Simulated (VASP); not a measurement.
# CsNi: structure and properties in VASP, part 4 of 4

Aim: relax CsNi, then compute properties on the relaxed cell. The cell is generated by rule, not measured, and may not be a known phase. Left out of this account: 1 further run (elastic: elastic constants of a metal on too coarse a mesh).

VASP 6.6.1, plane waves and PAW; the level of theory is named at each step.

Still holding for the runs below: The k-mesh is coarse for a metal.

So far. Step 6 (Band structure (AM05)): Of the bands kept, 1 crosses the Fermi level on this path. Step 7 (Density of states (AM05)): The finer mesh and the other smearing move the Fermi level by -0.04 eV from the 8×8×4 run, a small shift, which tests the Fermi level alone. Of the states within 0.3 eV of the Fermi level, the largest shares in the PAW spheres are Ni d 63 %. The rest lies in smaller channels or between the spheres. The relaxed cell has a = 3.367, c = 5.255 Å (conventional setting).

## (8) Bands along the symmetry lines (AM05 + SOC)

This step: AM05, spin-orbit coupling, no spin polarisation; plane waves and PAW (Cs_sv, Ni); invented cell (VASP 6.6.1).

Levels along the symmetry lines show where the bands peak and cross; KPOINTS_OPT computes them in the converged potential. Spin-orbit coupling needs spinors and the noncollinear program, where each band holds one electron.

Input file INCAR:

```
SYSTEM = CsNi
PREC = Accurate
ENCUT = 400
EDIFF = 1E-06
NELM = 100
ISMEAR = 0
SIGMA = 0.05
LREAL = .FALSE.
ALGO = Normal
GGA = AM
LNONCOLLINEAR = .TRUE.
MAGMOM = 0 0 0 0 0 0
NBANDS = 30
GGA_COMPAT = .FALSE.
LASPH = .TRUE.
LSORBIT = .TRUE.
LMAXMIX = 4
LORBIT = 11
LWAVE = .FALSE.
LCHARG = .FALSE.
```

Input file POSCAR:

```
CsNi
1.0
    3.3669874878      0.0000000000      0.0000000000
   -1.6834937439      2.9158967003      0.0000000000
    0.0000000000      0.0000000000      5.2547366301
Cs Ni
1 1
Direct
    0.0000000000      0.0000000000      0.5000000000
    0.0000000000      0.0000000000      0.0000000000
```

Input file KPOINTS:

```
Automatic mesh
0
Gamma
6 6 4
0 0 0
```

Input file KPOINTS_OPT:

```
Line mode
16
Line-mode
Reciprocal
  0.00000000   0.00000000   0.00000000 GAMMA
  0.50000000   0.00000000   0.00000000 M

  0.50000000   0.00000000   0.00000000 M
  0.33333333   0.33333333   0.00000000 K

  0.33333333   0.33333333   0.00000000 K
  0.00000000   0.00000000   0.00000000 GAMMA

  0.00000000   0.00000000   0.00000000 GAMMA
  0.00000000   0.00000000   0.50000000 A

  0.00000000   0.00000000   0.50000000 A
  0.50000000   0.00000000   0.50000000 L

  0.50000000   0.00000000   0.50000000 L
  0.33333333   0.33333333   0.50000000 H

  0.33333333   0.33333333   0.50000000 H
  0.00000000   0.00000000   0.50000000 A

  0.50000000   0.00000000   0.50000000 L
  0.50000000   0.00000000   0.00000000 M

  0.33333333   0.33333333   0.00000000 K
  0.33333333   0.33333333   0.50000000 H
```

Potentials, in the order of the species: Cs_sv and Ni (PBE family, release 64).

Started as:

```bash
$ mpirun -np 1 vasp_ncl
```

Output:

```text
[... set-up lines as in an earlier step ...]
 entering main loop
       N       E                     dE             d eps       ncg     rms          rms(c)
DAV:   1     0.134513024756E+03    0.13451E+03   -0.67840E+03  1260   0.102E+03
DAV:   2     0.907545210278E+01   -0.12544E+03   -0.11798E+03  1332   0.257E+02
DAV:   3    -0.394666232958E+01   -0.13022E+02   -0.12709E+02  1546   0.937E+01
DAV:   4    -0.430002130564E+01   -0.35336E+00   -0.35231E+00  1430   0.163E+01
DAV:   5    -0.430926463752E+01   -0.92433E-02   -0.92390E-02  1674   0.257E+00    0.441E+00
DAV:   6    -0.465797013126E+01   -0.34871E+00   -0.42161E+00  1522   0.286E+01    0.740E+00
DAV:   7    -0.397613710791E+01    0.68183E+00   -0.21951E+00  1566   0.201E+01    0.101E+00
DAV:   8    -0.393097175518E+01    0.45165E-01   -0.24934E-01  1548   0.319E+00    0.825E-01
DAV:   9    -0.392681066834E+01    0.41611E-02   -0.39115E-02  1584   0.246E+00    0.205E-01
DAV:  10    -0.392632673226E+01    0.48394E-03   -0.31967E-03  1672   0.431E-01    0.975E-02
DAV:  11    -0.392631448059E+01    0.12252E-04   -0.32916E-04  1548   0.192E-01    0.349E-02
DAV:  12    -0.392628608740E+01    0.28393E-04   -0.10361E-04  1592   0.939E-02    0.144E-02
DAV:  13    -0.392628857760E+01   -0.24902E-05   -0.11232E-05  1458   0.392E-02    0.356E-03
DAV:  14    -0.392628865658E+01   -0.78972E-07   -0.81989E-07  1064   0.109E-02
   1 F= -.39262887E+01 E0= -.39250072E+01  d E =-.256286E-02  mag=    -0.0000    -0.0000    -0.0000
 Start KPOINTS_OPT (optional k-point list driver)
k-point batch [1-21\144]
       N       E                     dE             ncg
DAV:   1     0.231633154373E+04   -0.44590E+04     1260
DAV:   2    -0.458251390266E+03   -0.27746E+04     1348
DAV:   3    -0.751320601902E+03   -0.29307E+03     1554
DAV:   4    -0.759147987725E+03   -0.78274E+01     1492
DAV:   5    -0.759367590992E+03   -0.21960E+00     1724
DAV:   6    -0.759373197553E+03   -0.56066E-02     1560
DAV:   7    -0.759373529161E+03   -0.33161E-03     1858
DAV:   8    -0.759373532015E+03   -0.28546E-05     1240
DAV:   9    -0.759373532048E+03   -0.33029E-07      976
[...]
k-point batch [127-144\144]
       N       E                     dE             ncg
DAV:   1     0.360955006780E+04   -0.97670E+04     1088
DAV:   2     0.134962797695E+04   -0.22599E+04     1158
DAV:   3     0.112540095008E+04   -0.22423E+03     1320
DAV:   4     0.111895601095E+04   -0.64449E+01     1306
DAV:   5     0.111877976911E+04   -0.17624E+00     1380
DAV:   6     0.111877372249E+04   -0.60466E-02     1352
DAV:   7     0.111877338243E+04   -0.34006E-03     1522
DAV:   8     0.111877337926E+04   -0.31720E-05     1004
DAV:   9     0.111877337905E+04   -0.20639E-06      826
```

It took 79 s on 1 MPI rank of Intel Xeon 6975P-C (Granite Rapids), shared host; peak memory 0.25 GiB.

OUTCAR, selected parts (step 8):

```text
   k-points           NKPTS =     21   k-points in BZ     NKDIM =     21   number of bands    NBANDS=     30

   NELECT =      19.0000    total number of electrons

 E-fermi :   4.6667

 k-point     1 :       0.0000    0.0000    0.0000
  band No.  band energies     occupation
    ...
     16       3.6397      1.00000
     17       3.8144      1.00000
     18       3.8144      1.00000
     19       3.9161      1.00000
     20       3.9161      1.00000
     21       6.3678      0.00000
     22       6.3678      0.00000
     23       8.9730      0.00000
     24       8.9730      0.00000
     25       9.1092      0.00000
    ...

  Total       -0.1024927     -0.1024927      0.0022451      0.0000000      0.0000000      0.0000000
  in kB       -3.1830162     -3.1830162      0.0697254      0.0000000      0.0000000      0.0000000
  external PRESSURE =      -2.0987690 kB  Pullay stress =       0.0000000 kB

  FREE ENERGIE OF THE ION-ELECTRON SYSTEM (eV)
  ---------------------------------------------------
  free  energy   TOTEN  =        -3.9262886566 eV

  energy  without entropy=       -3.9237257987  energy(sigma->0) =       -3.92500723

 Spin-Orbit-Coupling matrix elements
 Ion:    1  E_soc:     -0.3409344
 Ion:    2  E_soc:     -0.0168972

 magnetization (x)
# of ion       s       p       d       tot
------------------------------------------
    1       -0.000   0.000   0.000  -0.000
    2        0.000  -0.000   0.000   0.000
--------------------------------------------------
tot         -0.000   0.000   0.000  -0.000

 magnetization (y)
# of ion       s       p       d       tot
------------------------------------------
    1        0.000   0.000   0.000   0.000
    2        0.000  -0.000  -0.000  -0.000
--------------------------------------------------
tot          0.000   0.000  -0.000  -0.000

 magnetization (z)
# of ion       s       p       d       tot
------------------------------------------
    1       -0.000  -0.000   0.000  -0.000
    2       -0.000  -0.000   0.000  -0.000
--------------------------------------------------
tot         -0.000  -0.000   0.000  -0.000

[... 7 parts as in an earlier step ...]

[... 10 further parts left out ...]
```

This run has no spin polarisation, although Ni can carry a moment. Its electron count is odd, so without a moment it is a metal by construction. LASPH is switched on together with spin-orbit coupling, so the change from the scalar run holds both.

This step gave:

| Quantity | Value |
| --- | --- |
| bands | 30 |
| irreducible k-points | 21 |
| free energy (TOTEN) | -3.926 eV |
| energy at zero smearing | -3.925 eV |
| Fermi energy | 4.667 eV |
| pressure | -0.2099 GPa |

On-site spin-orbit energy by atom:

| atom | on-site spin-orbit energy (eV) |
| --- | --- |
| Cs1 | -0.341 |
| Ni2 | -0.017 |

Electronic bands along the path, in eV, zero at the Fermi level; # counts the bands kept:

```csv
point,#11,#12,#13,#14,#15,#16,#17,#18
Γ,-1.03,-1.03,-0.85,-0.85,-0.75,-0.75,1.70,1.70
0.47 of the way,-1.07,-1.07,-0.94,-0.94,-0.61,-0.61,1.78,1.78
M,-1.13,-1.13,-0.36,-0.36,0.51,0.51,1.29,1.29
0.47 of the way,-1.24,-1.24,-0.58,-0.58,1.23,1.23,1.81,1.81
K,-0.98,-0.98,-0.85,-0.85,1.67,1.67,3.03,3.03
0.53 of the way,-1.12,-1.12,-0.99,-0.99,-0.51,-0.51,2.67,2.67
Γ,-1.03,-1.03,-0.85,-0.85,-0.75,-0.75,1.70,1.70
0.53 of the way,-0.93,-0.93,-0.79,-0.79,-0.74,-0.74,1.41,1.41
A,-0.74,-0.74,-0.72,-0.72,0.40,0.40,0.96,0.96
0.53 of the way,-0.84,-0.84,-0.56,-0.56,0.32,0.32,1.30,1.30
L,-0.89,-0.89,-0.46,-0.46,-0.34,-0.34,0.26,0.26
0.53 of the way,-0.96,-0.96,-0.47,-0.47,-0.01,-0.01,2.20,2.20
H,-1.05,-1.05,-0.52,-0.52,0.91,0.91,0.93,0.93
0.47 of the way,-0.88,-0.88,-0.49,-0.49,0.30,0.30,2.65,2.65
A,-0.74,-0.74,-0.72,-0.72,0.40,0.40,0.96,0.96
jump to L,-0.89,-0.89,-0.46,-0.46,-0.34,-0.34,0.26,0.26
0.53 of the way,-1.01,-1.01,-0.36,-0.36,0.03,0.03,0.42,0.42
M,-1.13,-1.13,-0.36,-0.36,0.51,0.51,1.29,1.29
jump to K,-0.98,-0.98,-0.85,-0.85,1.67,1.67,3.03,3.03
0.47 of the way,-0.99,-0.99,-0.89,-0.89,1.64,1.64,1.68,1.68
H,-1.05,-1.05,-0.52,-0.52,0.91,0.91,0.93,0.93
```

Of the projections kept (Cs, Ni), the largest for each band there; the rest of the weight can lie on other orbitals:

```
point      #11      #12      #13      #14      #15      #16      #17      #18
    Γ  Ni 0.99  Ni 0.99  Ni 0.99  Ni 0.99  Ni 1.00  Ni 1.00  Cs 0.74  Cs 0.74
    M  Ni 0.98  Ni 0.98  Ni 1.00  Ni 1.00  Cs 0.56  Cs 0.56  Ni 0.85  Ni 0.85
    K  Ni 0.99  Ni 0.99  Ni 0.99  Ni 0.99  Ni 0.87  Ni 0.87  Ni 0.76  Ni 0.76
    Γ  Ni 0.99  Ni 0.99  Ni 0.99  Ni 0.99  Ni 1.00  Ni 1.00  Cs 0.74  Cs 0.74
    A  Ni 1.00  Ni 1.00  Ni 0.99  Ni 0.99  Ni 0.83  Ni 0.83  Cs 0.70  Cs 0.70
    L  Ni 0.99  Ni 0.99  Ni 0.97  Ni 0.97  Ni 1.00  Ni 1.00  Cs 1.00  Cs 1.00
```

There is no gap at this level.

## (9) Optical spectrum (AM05)

This step: AM05, spin-polarised from a ferromagnetic start (one magnetic atom a cell); plane waves and PAW (Cs_sv, Ni); invented cell (VASP 6.6.1).

LOPTICS sums transitions from filled to empty bands. The mesh is finer than in the run before.

Input file INCAR:

```
SYSTEM = CsNi
PREC = Accurate
ENCUT = 400
EDIFF = 1E-06
NELM = 100
ISMEAR = 0
SIGMA = 0.05
LREAL = .FALSE.
ALGO = Normal
GGA = AM
NBANDS = 25
ISPIN = 2
MAGMOM = 0 1
LMAXMIX = 4
LORBIT = 11
LWAVE = .FALSE.
LCHARG = .FALSE.
LOPTICS = .TRUE.
NEDOS = 1500
CSHIFT = 0.1
```

POSCAR is that of step 8.

Input file KPOINTS:

```
Automatic mesh
0
Gamma
11 11 6
0 0 0
```

Started as:

```bash
$ mpirun -np 1 vasp_std
```

Output:

```text
[... set-up lines as in an earlier step ...]
 entering main loop
       N       E                     dE             d eps       ncg     rms          rms(c)
DAV:   1     0.110556214515E+03    0.11056E+03   -0.65077E+03  6480   0.603E+02
DAV:   2     0.443418050944E+01   -0.10612E+03   -0.94854E+02  7065   0.163E+02
DAV:   3    -0.393967402193E+01   -0.83739E+01   -0.81916E+01  8026   0.500E+01
DAV:   4    -0.405342618644E+01   -0.11375E+00   -0.11364E+00  7235   0.568E+00
DAV:   5    -0.405552207699E+01   -0.20959E-02   -0.20958E-02  8105   0.810E-01    0.542E+00
DAV:   6    -0.478177010185E+01   -0.72625E+00   -0.40241E+00  7615   0.206E+01    0.993E+00
DAV:   7    -0.375642136570E+01    0.10253E+01   -0.17361E+00  7830   0.135E+01    0.156E+00
DAV:   8    -0.373094603063E+01    0.25475E-01   -0.11809E-01  9183   0.241E+00    0.122E+00
DAV:   9    -0.372209633635E+01    0.88497E-02   -0.36808E-02  8759   0.148E+00    0.375E-01
DAV:  10    -0.372212327018E+01   -0.26934E-04   -0.15961E-03  8513   0.242E-01    0.181E-01
DAV:  11    -0.372217833022E+01   -0.55060E-04   -0.89394E-04  9203   0.196E-01    0.101E-01
DAV:  12    -0.372218722147E+01   -0.88912E-05   -0.17416E-04  7757   0.875E-02    0.180E-02
DAV:  13    -0.372219624236E+01   -0.90209E-05   -0.10787E-05  7913   0.217E-02    0.814E-03
DAV:  14    -0.372219706349E+01   -0.82114E-06   -0.24856E-06  7220   0.101E-02
   1 F= -.37221971E+01 E0= -.37215146E+01  d E =-.136497E-02  mag=     0.0008
 optical routines
 imaginary and real dielectric function
 recalculating local potential from charge density
 direction            1
 direction            2
 direction            3
```

Wall time 36 s (1 MPI rank); peak memory 0.31 GiB.

From OUTCAR (step 9):

```text
   k-points           NKPTS =     64   k-points in BZ     NKDIM =     64   number of bands    NBANDS=     25

   NELECT =      19.0000    total number of electrons

 E-fermi :   4.5274

 spin component 1
 k-point     1 :       0.0000    0.0000    0.0000
  band No.  band energies     occupation
    ...
      6       2.9225      1.00000
      7       3.6967      1.00000
      8       3.6967      1.00000
      9       3.8110      1.00000
     10       3.8110      1.00000
     11       6.3875      0.00000
     12       9.0524      0.00000
     13       9.0524      0.00000
     14      10.0007      0.00000
     15      13.4239      0.00000
    ...

 k-point     2 :       0.0909   -0.0000    0.0000
  band No.  band energies     occupation
    ...
      6       2.9769      1.00000
      7       3.6308      1.00000
      8       3.6857      1.00000
      9       3.7850      1.00000
     10       3.8472      1.00000
     11       6.8340      0.00000
     12       8.5485      0.00000
     13       9.4182      0.00000
     14       9.7154      0.00000
     15      13.4534      0.00000
    ...

  Total       -0.0896529     -0.0896529      0.6873613      0.0000000      0.0000000      0.0000000
  in kB       -2.7842621     -2.7842621     21.3467173      0.0000000      0.0000000      0.0000000
  external PRESSURE =       5.2593977 kB  Pullay stress =       0.0000000 kB

  FREE ENERGIE OF THE ION-ELECTRON SYSTEM (eV)
  ---------------------------------------------------
  free  energy   TOTEN  =        -3.7221970635 eV

  energy  without entropy=       -3.7208320914  energy(sigma->0) =       -3.72151458

 plasma frequency squared (from intraband transitions) (eV^2)
  --------------------------------------------------------------------------------------
       6.779       0.000      -0.000
       0.000       6.779      -0.000
       0.000       0.000       5.801

 magnetization (x)
# of ion       s       p       d       tot
------------------------------------------
    1       -0.000   0.000  -0.000  -0.000
    2       -0.000   0.000   0.000   0.000
--------------------------------------------------
tot         -0.000   0.000   0.000   0.000

[... 8 parts as in an earlier step ...]

[... 14 further parts left out ...]
```

These are independent-particle spectra without excitons or local fields, and fine structure depends on the mesh and on CSHIFT. The intraband (Drude) part is not in this spectrum.

This step gave:

```yaml
bands: 25
irreducible_k_points: 64
free_energy_toten: -3.722 eV
energy_at_zero_smearing: -3.722 eV
fermi_energy: 4.527 eV
pressure: 0.5259 GPa
```

The imaginary dielectric function has structure finer than the step of the table below, so its rows give means over 1 eV, whole bins alone (the curve runs from 0 to 25.0 eV). Peaks (eV: height): xx 0.6: 26.3, 2.5: 7.98, 10.9: 8.56, 12.8: 6.18; zz 0.6: 36.9, 1.1: 19.6, 2.7: 23.2.

Table of imaginary dielectric function by photon energy; means over each step:

```
photon energy (eV)     xx     zz
                 1   13.2   17.5
                 2   6.43   8.87
                 3   5.36   16.4
                 4   4.02   9.43
                 5   2.76   5.41
                 6   1.75   3.59
                 7   1.23   2.36
                 8  0.995   1.18
                 9  0.902  0.685
                10   3.50  0.514
                11   6.16  0.612
                12   2.19   1.09
                13   3.87   1.98
                14   2.26   3.03
                15   1.75   2.88
                16   1.43   1.94
                17   1.10   1.13
                18  0.987  0.626
                19  0.705  0.538
                20  0.440  0.424
                21  0.387  0.300
                22  0.266  0.200
                23  0.191  0.242
                24  0.173  0.134
```

Real dielectric function against photon energy:

| photon energy (eV) | xx | zz |
| --- | --- | --- |
| 0.0 | 25.4 | 31.3 |
| 0.5 | 24.5 | 37.2 |
| 1.0 | 5.26 | 17.3 |
| 1.5 | 3.92 | 4.92 |
| 2.0 | 3.09 | 11.1 |
| 2.5 | 4.00 | 15.1 |
| 3.0 | 0.928 | -1.38 |
| 3.5 | 2.27 | -1.27 |
| 4.0 | 0.722 | -2.00 |
| 4.5 | 1.03 | -2.88 |
| 5.0 | 1.06 | -2.42 |
| 5.5 | 0.984 | -1.94 |
| 6.0 | 1.08 | -2.10 |
| 6.5 | 1.29 | -1.67 |
| 7.0 | 1.79 | -2.24 |
| 7.5 | 1.87 | -1.22 |
| 8.0 | 2.24 | -0.996 |
| 8.5 | 2.43 | -0.400 |
| 9.0 | 3.42 | -0.300 |
| 9.5 | 4.41 | 0.204 |
| 10.0 | 4.74 | 0.755 |
| 10.5 | 4.38 | 0.817 |
| 11.0 | -1.33 | 1.09 |
| 11.5 | -2.06 | 1.67 |
| 12.0 | 0.380 | 1.60 |
| 12.5 | 1.60 | 2.37 |
| 13.0 | -1.39 | 1.57 |
| 13.5 | -0.845 | 1.83 |
| 14.0 | -0.501 | 1.85 |
| 14.5 | -0.421 | -0.173 |
| 15.0 | -0.716 | -0.0984 |
| 15.5 | -0.636 | -0.794 |
| 16.0 | -0.470 | -0.795 |
| 16.5 | -0.513 | -0.858 |
| 17.0 | -0.403 | -1.16 |
| 17.5 | -0.402 | -0.664 |
| 18.0 | -0.156 | -0.406 |
| 18.5 | -0.454 | -0.352 |
| 19.0 | -0.362 | -0.0942 |
| 19.5 | -0.302 | -0.171 |
| 20.0 | -0.244 | -0.0703 |
| 20.5 | -0.0944 | -0.0946 |
| 21.0 | 0.0471 | -0.114 |
| 21.5 | -0.0491 | 0.0653 |
| 22.0 | -0.0175 | 0.166 |
| 22.5 | 0.141 | 0.258 |
| 23.0 | 0.203 | 0.286 |
| 23.5 | 0.245 | 0.199 |
| 24.0 | 0.326 | 0.261 |
| 24.5 | 0.348 | 0.376 |

At these settings, which differ from those of the relaxation, the cell is under a pressure of 0.5 GPa.

## (10) Outcome

```json
{
 "relaxed volume": "25.79 Å³/atom",
 "relaxed conventional cell a, b, c": "3.367, 3.367, 5.255 Å; angles 90.0, 90.0, 120.0°",
 "space group after relaxing, within 0.02 Å": "P6/mmm (No. 191)",
 "moment of the cell (11×11×6 mesh)": "0 μB",
 "band gap": "none, a metal",
 "DOS at the Fermi level": "1.70 states/eV/cell",
 "band gap (AM05 + SOC)": "none, a metal"
}
```

With AM05, CsNi relaxes to 25.79 Å³/atom in space group P6/mmm, comes out as a metal and loses the moments it was started with. Band structure (AM05): Of the bands kept, 1 crosses the Fermi level on this path. Bands along the symmetry lines (AM05 + SOC): Of the bands kept, 2 cross the Fermi level on this path (spinor bands, one electron each). LASPH was switched on together with spin-orbit coupling, so shifts put down to the coupling hold both changes. The k-sampling is coarse for a metal, so the Fermi level, moments, pressures and the shape of the cell carry errors. Only the typed magnetic starts were tried, so the magnetic ground state may differ and with it the other results. With an odd electron count and no spin the cell is a metal by construction. No search among competing phases was made. All values are for a static lattice at zero temperature.

[Lines on the potential files, build, host, timing and source positions are cut from VASP's logs without a mark.]

[Logs are printed without paths, hosts, clocks, repeated set-up lines and the standing remarks that a program may print on its own settings, such as how far it seeks lower states.]

[Hosts, paths, dates, database ids (printed as entryN), source tags and the programs' standing remarks are cut or masked in the printed files.]

[A measured line is paired with the nearest computed mode of its activity, which favours agreement.]

[In band tables of VASP the shares of atoms and orbitals are scaled to a sum of 1 inside the atoms' spheres.]
